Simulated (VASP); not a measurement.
Method: PBE GGA, VASP's PBE PAW potentials (set 64) (plane waves; VASP 6.6.1).

A VASP calculation is set up with these files.

**KPOINTS**
```
Automatic mesh
0
Gamma
1 1 1
0 0 0
```

File POSCAR:
```
Pb32Te31
1
   13.1200611136    -0.0000000000    -0.0000000000
   -0.0000000000    13.1200611136     0.0000000000
    0.0000000000     0.0000000000    13.1200611136
Te Pb
31 32
Direct
  0.7500000000   0.2500000000   0.2500000000
  0.0000000000   0.5000000000   0.2500000000
  0.0000000000   0.2500000000   0.5000000000
  0.2500000000   0.2500000000   0.2500000000
  0.7500000000   0.7500000000   0.2500000000
  0.0000000000   0.0000000000   0.2500000000
  0.5000000000   0.2500000000   0.5000000000
  0.7500000000   0.5000000000   0.5000000000
  0.0000000000   0.7500000000   0.5000000000
  0.7500000000   0.2500000000   0.7500000000
  0.0000000000   0.5000000000   0.7500000000
  0.0000000000   0.2500000000   0.0000000000
  0.2500000000   0.7500000000   0.2500000000
  0.5000000000   0.0000000000   0.2500000000
  0.2500000000   0.5000000000   0.5000000000
  0.5000000000   0.7500000000   0.5000000000
  0.7500000000   0.0000000000   0.5000000000
  0.2500000000   0.2500000000   0.7500000000
  0.5000000000   0.5000000000   0.7500000000
  0.7500000000   0.7500000000   0.7500000000
  0.0000000000   0.0000000000   0.7500000000
  0.5000000000   0.2500000000   0.0000000000
  0.7500000000   0.5000000000   0.0000000000
  0.0000000000   0.7500000000   0.0000000000
  0.2500000000   0.0000000000   0.5000000000
  0.2500000000   0.7500000000   0.7500000000
  0.5000000000   0.0000000000   0.7500000000
  0.2500000000   0.5000000000   0.0000000000
  0.5000000000   0.7500000000   0.0000000000
  0.7500000000   0.0000000000   0.0000000000
  0.2500000000   0.0000000000   0.0000000000
  0.5000000000   0.0000000000   0.0000000000
  0.7500000000   0.2500000000   0.0000000000
  0.7500000000   0.0000000000   0.2500000000
  0.0000000000   0.0000000000   0.0000000000
  0.2500000000   0.2500000000   0.0000000000
  0.5000000000   0.5000000000   0.0000000000
  0.7500000000   0.7500000000   0.0000000000
  0.2500000000   0.0000000000   0.2500000000
  0.5000000000   0.2500000000   0.2500000000
  0.7500000000   0.5000000000   0.2500000000
  0.5000000000   0.0000000000   0.5000000000
  0.7500000000   0.2500000000   0.5000000000
  0.7500000000   0.0000000000   0.7500000000
  0.0000000000   0.5000000000   0.0000000000
  0.2500000000   0.7500000000   0.0000000000
  0.0000000000   0.2500000000   0.2500000000
  0.2500000000   0.5000000000   0.2500000000
  0.5000000000   0.7500000000   0.2500000000
  0.0000000000   0.0000000000   0.5000000000
  0.2500000000   0.2500000000   0.5000000000
  0.5000000000   0.5000000000   0.5000000000
  0.7500000000   0.7500000000   0.5000000000
  0.2500000000   0.0000000000   0.7500000000
  0.5000000000   0.2500000000   0.7500000000
  0.7500000000   0.5000000000   0.7500000000
  0.0000000000   0.7500000000   0.2500000000
  0.0000000000   0.5000000000   0.5000000000
  0.2500000000   0.7500000000   0.5000000000
  0.0000000000   0.2500000000   0.7500000000
  0.2500000000   0.5000000000   0.7500000000
  0.5000000000   0.7500000000   0.7500000000
  0.0000000000   0.7500000000   0.7500000000
```

INCAR:
```
! general
SYSTEM  = Pb32Te31
PREC    = Normal
ENCUT   = 400
LREAL   = Auto
LASPH   = T
ISYM    = 0
NELECT  = 315.0

! electronic loop
EDIFF   = 1E-5
NELM    = 100
NELMIN  = 4
ALGO    = Fast
LMAXMIX = 4

! smearing
ISMEAR  = 0
SIGMA   = 0.05

! functional
GGA     = PE

! spin
ISPIN   = 2
MAGMOM  = 63*0.0476
NUPDOWN = 3

! ions
IBRION  = 2
NSW     = 60
ISIF    = 2
EDIFFG  = -0.03

! output
LWAVE   = F
LCHARG  = F
LORBIT  = 10
```

POTCAR, in this order: Te Pb (PBE.64 set). Program: vasp_gam.

What VASP printed:

### OUTCAR
```
 ion  position               nearest neighbor table
   1  0.750  0.250  0.250-  33 3.28  34 3.28  40 3.28  41 3.28  43 3.28  47 3.28
   2  0.000  0.500  0.250-  41 3.28  45 3.28  47 3.28  48 3.28  57 3.28  58 3.28
   3  0.000  0.250  0.500-  43 3.28  47 3.28  50 3.28  51 3.28  58 3.28  60 3.28
   4  0.250  0.250  0.250-  36 3.28  39 3.28  40 3.28  47 3.28  48 3.28  51 3.28
   5  0.750  0.750  0.250-  34 3.28  38 3.28  41 3.28  49 3.28  53 3.28  57 3.28
   6  0.000  0.000  0.250-  34 3.28  35 3.28  39 3.28  47 3.28  50 3.28  57 3.28
   7  0.500  0.250  0.500-  40 3.28  42 3.28  43 3.28  51 3.28  52 3.28  55 3.28
   8  0.750  0.500  0.500-  41 3.28  43 3.28  52 3.28  53 3.28  56 3.28  58 3.28
   9  0.000  0.750  0.500-  50 3.28  53 3.28  57 3.28  58 3.28  59 3.28  63 3.28
  10  0.750  0.250  0.750-  33 3.28  43 3.28  44 3.28  55 3.28  56 3.28  60 3.28
  11  0.000  0.500  0.750-  45 3.28  56 3.28  58 3.28  60 3.28  61 3.28  63 3.28
  12  0.000  0.250  0.000-  33 3.28  35 3.28  36 3.28  45 3.28  47 3.28  60 3.28
  13  0.250  0.750  0.250-  39 3.28  46 3.28  48 3.28  49 3.28  57 3.28  59 3.28
  14  0.500  0.000  0.250-  32 3.28  34 3.28  39 3.28  40 3.28  42 3.28  49 3.28
  15  0.250  0.500  0.500-  48 3.28  51 3.28  52 3.28  58 3.28  59 3.28  61 3.28
  16  0.500  0.750  0.500-  42 3.28  49 3.28  52 3.28  53 3.28  59 3.28  62 3.28
  17  0.750  0.000  0.500-  34 3.28  42 3.28  43 3.28  44 3.28  50 3.28  53 3.28
  18  0.250  0.250  0.750-  36 3.28  51 3.28  54 3.28  55 3.28  60 3.28  61 3.28
  19  0.500  0.500  0.750-  37 3.28  52 3.28  55 3.28  56 3.28  61 3.28  62 3.28
  20  0.750  0.750  0.750-  38 3.28  44 3.28  53 3.28  56 3.28  62 3.28  63 3.28
  21  0.000  0.000  0.750-  35 3.28  44 3.28  50 3.28  54 3.28  60 3.28  63 3.28
  22  0.500  0.250  0.000-  32 3.28  33 3.28  36 3.28  37 3.28  40 3.28  55 3.28
  23  0.750  0.500  0.000-  33 3.28  37 3.28  38 3.28  41 3.28  45 3.28  56 3.28
  24  0.000  0.750  0.000-  35 3.28  38 3.28  45 3.28  46 3.28  57 3.28  63 3.28
...
```

**OSZICAR**
```
       N       E                     dE             d eps       ncg     rms          rms(c)
DAV:   1     0.220812659612E+04    0.22081E+04   -0.10182E+05   760   0.111E+03
DAV:   2     0.100257293688E+03   -0.21079E+04   -0.20257E+04  1088   0.193E+02
DAV:   3    -0.204583852779E+03   -0.30484E+03   -0.29760E+03   888   0.801E+01
DAV:   4    -0.220672626318E+03   -0.16089E+02   -0.15896E+02   936   0.179E+01
DAV:   5    -0.221519881022E+03   -0.84725E+00   -0.84347E+00  1096   0.421E+00    0.448E+01
RMM:   6    -0.214697857684E+03    0.68220E+01   -0.15068E+01   772   0.407E+00    0.285E+01
RMM:   7    -0.215090130588E+03   -0.39227E+00   -0.21937E+01   788   0.438E+00    0.106E+01
RMM:   8    -0.214865423635E+03    0.22471E+00   -0.14924E+00   796   0.179E+00    0.601E+00
RMM:   9    -0.214568041041E+03    0.29738E+00   -0.61393E-01   776   0.973E-01    0.416E+00
RMM:  10    -0.214530757930E+03    0.37283E-01   -0.43804E-01   792   0.672E-01    0.992E-01
RMM:  11    -0.214537595112E+03   -0.68372E-02   -0.10341E-01   827   0.360E-01    0.369E-01
RMM:  12    -0.214539996352E+03   -0.24012E-02   -0.26129E-02   946   0.165E-01    0.360E-01
RMM:  13    -0.214539934265E+03    0.62088E-04   -0.40346E-03   846   0.656E-02    0.215E-01
RMM:  14    -0.214540046085E+03   -0.11182E-03   -0.22288E-03   816   0.506E-02    0.107E-01
RMM:  15    -0.214540085193E+03   -0.39108E-04   -0.72279E-04   857   0.258E-02    0.587E-02
RMM:  16    -0.214540075738E+03    0.94550E-05   -0.26291E-04   700   0.141E-02    0.246E-02
RMM:  17    -0.214540089233E+03   -0.13494E-04   -0.17949E-04   620   0.898E-03    0.184E-02
RMM:  18    -0.214540095214E+03   -0.59814E-05   -0.67995E-05   476   0.513E-03
   1 F= -.21454010E+03 E0= -.21451584E+03  d E =-.214540E+03  mag=     3.0000
       N       E                     dE             d eps       ncg     rms          rms(c)
DAV:   1    -0.214591127885E+03   -0.51039E-01   -0.47628E-01   904   0.965E-01    0.465E-01
RMM:   2    -0.214593185153E+03   -0.20573E-02   -0.24204E-02   764   0.225E-01    0.170E-01
RMM:   3    -0.214593681722E+03   -0.49657E-03   -0.50929E-03   845   0.864E-02    0.125E-01
RMM:   4    -0.214593732069E+03   -0.50348E-04   -0.73829E-04   858   0.334E-02    0.901E-02
RMM:   5    -0.214593716772E+03    0.15297E-04   -0.16808E-04   769   0.180E-02    0.282E-02
RMM:   6    -0.214593722707E+03   -0.59349E-05   -0.59084E-05   582   0.101E-02
   2 F= -.21459372E+03 E0= -.21457245E+03  d E =-.536275E-01  mag=     3.0000
       N       E                     dE             d eps       ncg     rms          rms(c)
DAV:   1    -0.214715805766E+03   -0.12209E+00   -0.42344E+00   816   0.290E+00    0.125E+00
RMM:   2    -0.214733890656E+03   -0.18085E-01   -0.22121E-01   769   0.680E-01    0.361E-01
RMM:   3    -0.214738399287E+03   -0.45086E-02   -0.45662E-02   843   0.258E-01    0.357E-01
RMM:   4    -0.214738876506E+03   -0.47722E-03   -0.64124E-03   855   0.990E-02    0.278E-01
RMM:   5    -0.214738810225E+03    0.66280E-04   -0.11786E-03   828   0.477E-02    0.142E-01
RMM:   6    -0.214738828281E+03   -0.18056E-04   -0.52602E-04   809   0.315E-02    0.495E-02
RMM:   7    -0.214738831557E+03   -0.32760E-05   -0.11019E-04   686   0.143E-02    0.374E-02
RMM:   8    -0.214738829690E+03    0.18668E-05   -0.39611E-05   551   0.791E-03
   3 F= -.21473883E+03 E0= -.21471952E+03  d E =-.198734E+00  mag=     3.0000
       N       E                     dE             d eps       ncg     rms          rms(c)
DAV:   1    -0.214817741252E+03   -0.78910E-01   -0.16885E+01   800   0.582E+00    0.287E+00
RMM:   2    -0.214887065832E+03   -0.69325E-01   -0.83423E-01   762   0.135E+00    0.850E-01
RMM:   3    -0.214902777661E+03   -0.15712E-01   -0.15300E-01   843   0.515E-01    0.778E-01
RMM:   4    -0.214904410911E+03   -0.16333E-02   -0.21483E-02   849   0.195E-01    0.534E-01
RMM:   5    -0.214904455230E+03   -0.44319E-04   -0.51607E-03   804   0.105E-01    0.950E-02
RMM:   6    -0.214904563429E+03   -0.10820E-03   -0.15152E-03   881   0.536E-02    0.819E-02
RMM:   7    -0.214904577603E+03   -0.14175E-04   -0.37486E-04   852   0.233E-02    0.569E-02
RMM:   8    -0.214904590610E+03   -0.13006E-04   -0.13386E-04   686   0.138E-02    0.281E-02
RMM:   9    -0.214904601134E+03   -0.10525E-04   -0.45578E-05   511   0.800E-03    0.126E-02
RMM:  10    -0.214904602961E+03   -0.18262E-05   -0.15185E-05   432   0.387E-03
   4 F= -.21490460E+03 E0= -.21488532E+03  d E =-.364508E+00  mag=     3.0000
       N       E                     dE             d eps       ncg     rms          rms(c)
DAV:   1    -0.214901913051E+03    0.26881E-02   -0.31558E+00   836   0.252E+00    0.131E+00
RMM:   2    -0.214915949984E+03   -0.14037E-01   -0.16377E-01   763   0.592E-01    0.457E-01
RMM:   3    -0.214919461543E+03   -0.35116E-02   -0.32854E-02   849   0.227E-01    0.391E-01
RMM:   4    -0.214919775062E+03   -0.31352E-03   -0.41380E-03   849   0.864E-02    0.276E-01
RMM:   5    -0.214919786977E+03   -0.11915E-04   -0.11989E-03   790   0.496E-02    0.548E-02
RMM:   6    -0.214919830723E+03   -0.43746E-04   -0.37624E-04   836   0.257E-02    0.446E-02
RMM:   7    -0.214919833884E+03   -0.31603E-05   -0.75824E-05   602   0.112E-02
   5 F= -.21491983E+03 E0= -.21490055E+03  d E =-.379739E+00  mag=     3.0000
       N       E                     dE             d eps       ncg     rms          rms(c)
DAV:   1    -0.214939653094E+03   -0.19822E-01   -0.32029E+00   760   0.271E+00    0.109E+00
RMM:   2    -0.214955567585E+03   -0.15914E-01   -0.21533E-01   768   0.685E-01    0.382E-01
RMM:   3    -0.214959461224E+03   -0.38936E-02   -0.45474E-02   842   0.275E-01    0.379E-01
RMM:   4    -0.214959697052E+03   -0.23583E-03   -0.45763E-03   826   0.106E-01    0.307E-01
RMM:   5    -0.214959568523E+03    0.12853E-03   -0.15285E-03   790   0.581E-02    0.151E-01
RMM:   6    -0.214959638828E+03   -0.70305E-04   -0.77793E-04   810   0.381E-02    0.649E-02
RMM:   7    -0.214959606841E+03    0.31987E-04   -0.13006E-04   740   0.169E-02    0.454E-02
RMM:   8    -0.214959591705E+03    0.15136E-04   -0.16630E-04   656   0.119E-02    0.180E-02
RMM:   9    -0.214959596168E+03   -0.44630E-05   -0.30915E-05   505   0.619E-03
   6 F= -.21495960E+03 E0= -.21494031E+03  d E =-.397623E-01  mag=     3.0000
       N       E                     dE             d eps       ncg     rms          rms(c)
DAV:   1    -0.214959962405E+03   -0.37070E-03   -0.19339E-01   848   0.667E-01    0.273E-01
RMM:   2    -0.214960948325E+03   -0.98592E-03   -0.13170E-02   774   0.169E-01    0.982E-02
RMM:   3    -0.214961186666E+03   -0.23834E-03   -0.27016E-03   845   0.673E-02    0.950E-02
RMM:   4    -0.214961202581E+03   -0.15915E-04   -0.27658E-04   790   0.262E-02    0.750E-02
RMM:   5    -0.214961197654E+03    0.49273E-05   -0.97870E-05   704   0.146E-02
   7 F= -.21496120E+03 E0= -.21494191E+03  d E =-.413638E-01  mag=     3.0000
       N       E                     dE             d eps       ncg     rms          rms(c)
DAV:   1    -0.214964653553E+03   -0.34510E-02   -0.70800E-01   796   0.130E+00    0.515E-01
RMM:   2    -0.214968135182E+03   -0.34816E-02   -0.47013E-02   764   0.328E-01    0.171E-01
RMM:   3    -0.214968948894E+03   -0.81371E-03   -0.96566E-03   838   0.132E-01    0.153E-01
RMM:   4    -0.214968982178E+03   -0.33284E-04   -0.96649E-04   827   0.519E-02    0.122E-01
RMM:   5    -0.214968942255E+03    0.39923E-04   -0.36768E-04   770   0.298E-02    0.474E-02
RMM:   6    -0.214968956489E+03   -0.14234E-04   -0.15008E-04   772   0.173E-02    0.260E-02
RMM:   7    -0.214968949530E+03    0.69592E-05   -0.32369E-05   524   0.830E-03
   8 F= -.21496895E+03 E0= -.21494967E+03  d E =-.775188E-02  mag=     3.0000
```

### OUTCAR
```
------------------------ aborting loop because EDIFF is reached ----------------------------------------
  FORCE on cell =-STRESS in cart. coord.  units (eV):
  Direction    XX          YY          ZZ          XY          YZ          ZX
  --------------------------------------------------------------------------------------
  Total       33.3351167     33.3508427     33.3341137      0.0019790      0.0021521      0.0045119
  in kB       23.6485757     23.6597320     23.6478641      0.0014040      0.0015267      0.0032009
  external PRESSURE =      23.6520572 kB  Pullay stress =       0.0000000 kB
  volume of cell :     2258.43
      direct lattice vectors                 reciprocal lattice vectors
    13.120061114  0.000000000  0.000000000     0.076219157  0.000000000  0.000000000
     0.000000000 13.120061114  0.000000000     0.000000000  0.076219157  0.000000000
     0.000000000  0.000000000 13.120061114     0.000000000  0.000000000  0.076219157
  FREE ENERGIE OF THE ION-ELECTRON SYSTEM (eV)
  ---------------------------------------------------
  free  energy   TOTEN  =      -214.9689495296 eV

  energy  without entropy=     -214.9303839628  energy(sigma->0) =     -214.94966675

 total charge

# of ion       s       p       d       tot
------------------------------------------
    1        1.364   2.029   0.013   3.407
    2        1.372   2.019   0.017   3.409
    3        1.364   2.030   0.014   3.408
    4        1.364   2.029   0.013   3.407
    5        1.364   2.029   0.013   3.407
    6        1.363   2.034   0.018   3.415
    7        1.364   2.029   0.013   3.407
    8        1.364   2.029   0.013   3.407
    9        1.364   2.030   0.014   3.408
   10        1.364   2.030   0.014   3.408
   11        1.363   2.034   0.018   3.415
   12        1.364   2.030   0.014   3.409
   13        1.364   2.029   0.013   3.407
   14        1.372   2.019   0.017   3.409
   15        1.364   2.029   0.013   3.407
   16        1.364   2.029   0.013   3.407
   17        1.364   2.030   0.014   3.409
   18        1.364   2.030   0.014   3.409
   19        1.372   2.019   0.017   3.409
   20        1.364   2.030   0.014   3.409
   21        1.365   2.030   0.018   3.413
   22        1.364   2.029   0.013   3.407
   23        1.364   2.029   0.013   3.407
   24        1.364   2.030   0.014   3.408
   25        1.364   2.030   0.014   3.409
   26        1.364   2.030   0.014   3.408
   27        1.363   2.034   0.018   3.415
   28        1.364   2.029   0.013   3.407
   29        1.364   2.029   0.013   3.407
   30        1.364   2.030   0.014   3.409
   31        1.364   2.030   0.014   3.408
   32        1.805   0.935   0.116   2.857
   33        1.806   0.927   0.116   2.849
   34        1.805   0.935   0.116   2.857
   35        1.803   0.935   0.116   2.854
   36        1.806   0.927   0.116   2.849
   37        1.796   0.996   0.098   2.890
   38        1.806   0.927   0.116   2.849
   39        1.805   0.935   0.116   2.857
   40        1.796   0.996   0.098   2.890
   41        1.796   0.996   0.098   2.890
   42        1.805   0.935   0.116   2.857
   43        1.806   0.927   0.116   2.849
   44        1.803   0.935   0.116   2.854
   45        1.805   0.935   0.116   2.857
   46        1.806   0.927   0.116   2.849
   47        1.805   0.935   0.116   2.857
   48        1.796   0.996   0.098   2.890
   49        1.796   0.996   0.098   2.890
   50        1.803   0.935   0.116   2.854
   51        1.806   0.927   0.116   2.849
   52        1.796   0.996   0.098   2.890
   53        1.806   0.927   0.116   2.849
   54        1.803   0.935   0.116   2.854
   55        1.805   0.935   0.116   2.857
   56        1.805   0.935   0.116   2.857
   57        1.805   0.935   0.116   2.857
   58        1.805   0.935   0.116   2.857
   59        1.806   0.927   0.116   2.849
   60        1.803   0.935   0.116   2.854
   61        1.805   0.935   0.116   2.857
   62        1.805   0.935   0.116   2.857
   63        1.803   0.935   0.116   2.854
--------------------------------------------------
tot        100.022  93.124   4.050 197.196

 magnetization (x)

# of ion       s       p       d       tot
------------------------------------------
    1        0.010  -0.004   0.001   0.007
    2        0.012  -0.010   0.002   0.004
    3        0.010  -0.007   0.001   0.004
    4        0.010  -0.004   0.001   0.007
    5        0.010  -0.004   0.001   0.007
    6        0.009  -0.008   0.002   0.003
    7        0.010  -0.004   0.001   0.007
    8        0.010  -0.004   0.001   0.007
    9        0.010  -0.007   0.001   0.004
   10        0.010  -0.007   0.001   0.004
   11        0.009  -0.008   0.002   0.003
   12        0.010  -0.007   0.001   0.004
   13        0.010  -0.004   0.001   0.007
   14        0.012  -0.010   0.002   0.004
   15        0.010  -0.004   0.001   0.007
   16        0.010  -0.004   0.001   0.007
   17        0.010  -0.007   0.001   0.004
   18        0.010  -0.007   0.001   0.004
...
```
(Selected blocks of OUTCAR.)

**CONTCAR**
```
Pb32Te31
   1.00000000000000
    13.1200611136000003    0.0000000000000000    0.0000000000000000
     0.0000000000000000   13.1200611136000003    0.0000000000000000
     0.0000000000000000    0.0000000000000000   13.1200611136000003
  Te              Pb
    31    32
Direct
     0.7499639964761583    0.2500370308836702    0.2500033290507002
     0.9999995276473549    0.5000008234678011    0.2500001554748501
     0.0000007112462031    0.2502538777913423    0.4997483009107154
     0.2500409972830253    0.2500363506419613    0.2500064657102970
     0.7499688616675112    0.7499612617930762    0.2500000964364258
     0.0000028088327534    0.9999997438096745    0.2500028012406219
     0.5000013556119325    0.2500359654388235    0.4999632158670926
     0.7499615786710817    0.4999991329335755    0.4999634139642338
     0.0000042405518679    0.7497440817078075    0.4997472293057994
     0.7497455866494634    0.2502563191172230    0.7500025051395013
     0.0000006615283958    0.4999983035295766    0.7500019980381474
     0.0000012321073405    0.2502541648722268    0.0002592087654060
     0.2500462152010127    0.7499601328925645    0.2500005780366691
     0.5000028368325699    0.0000014876108445    0.2500038851278891
     0.2500388632087273    0.4999998835625639    0.4999558278058405
     0.5000054868374503    0.7499598941583345    0.4999640349372659
     0.7497505685021612    0.0000002540173272    0.4997516462509923
     0.2502568668046042    0.2502540724655719    0.7500052916958710
     0.5000010144018672    0.4999984981721938    0.7500024358613471
     0.7497475522923270    0.7497461656187234    0.7500008988158641
     0.0000032016524675    0.9999992311978604    0.7500033194356877
     0.5000011142114961    0.2500352529573722    0.0000398219877037
     0.7499616870424654    0.5000014668359684    0.0000404044173484
     0.0000027614020164    0.7497439495092720    0.0002589142529672
     0.2502627795560732    0.0000003264810788    0.4997476526104384
     0.2502588782759853    0.7497437372439475    0.7500013728103012
     0.5000039751649442    0.0000006195669489    0.7500016793922749
     0.2500386734496683    0.5000023233505596    0.0000328531521305
     0.5000022580788956    0.7499595415750090    0.0000409564135794
     0.7497493763638178    0.0000010389567442    0.0002625615232889
     0.2502602611611814    0.0000015108701777    0.0002592099795054
     0.4999967562976693    0.0000104924141814    0.9923990878852175
     0.7511642783741476    0.2488209132457265    0.9988312722469708
     0.7576023936135111    0.0000033218877832    0.2499968922083076
     0.9999873008994760    0.0000097589122089    0.9958406662180297
     0.2488273643007233    0.2488219011587575    0.9988292687001491
     0.4999462435887029    0.4999806020679914    0.9816349974307021
     0.7511713960182546    0.7511774091605781    0.9988349256856290
     0.2424005108171594    0.0000042875997008    0.2500018423456850
     0.5000005704257340    0.2316470377325100    0.2499536971248418
     0.7683629493147957    0.4999452760869710    0.2500279628384161
     0.4999909566527980    0.0000093938478686    0.5075955381939370
     0.7511597616640084    0.2488282644663364    0.5011673543371226
     0.7541631075287583    0.0000023785300218    0.7499901884502292
     0.0000049951911815    0.4999985439940537    0.9924036290836404
     0.2488256362650651    0.7511795917308400    0.9988337841944558
     0.9999995730590621    0.2423927720040756    0.2500006139755624
     0.2316345278935380    0.4999803616578709    0.2499542785831984
     0.5000502777824107    0.7683682864352447    0.2499788275324587
     0.9999820674350122    0.0000110817645594    0.5041683080616851
     0.2488303669108646    0.2488268510326019    0.5011635517055226
     0.5000000853423707    0.5000028729474075    0.5183316248038513
     0.7511620667465072    0.7511769053629727    0.5011758916251532
     0.2458396498622407    0.0000015918976481    0.7499993657331980
     0.5000000832111808    0.2424011347798105    0.7500012491585756
     0.7576013552438869    0.5000007438084872    0.7500041244353214
     0.9999894129763887    0.7576021567367579    0.2499984763117921
     0.0000031508526664    0.5000005232383015    0.5076078272193953
     0.2488243888263588    0.7511814332126701    0.5011743980829847
     0.0000035906903045    0.2458406350744661    0.7500009275618204
     0.2423949825064712    0.5000017912036189    0.7500211350855966
     0.4999984316656985    0.7576123036073582    0.7500031644859310
     0.9999958393302342    0.7541729393707979    0.7500030642838638
```

The cell is charged, with a uniform compensating background. The supercell is sampled at Γ alone, which is coarse: total energies, pressure and levels can be off, energies of defects by several tenths of an eV.

The cell is a supercell with a defect, built from PbTe (rock salt): vac_Te, charge -1. NUPDOWN holds the total moment at 3 μB, a high-spin state. Its highest filled spin-up level (4.68 eV) lies above the lowest empty spin-down level (4.52 eV), so the energy and geometry are those of a constrained state, not of the defect's ground state.
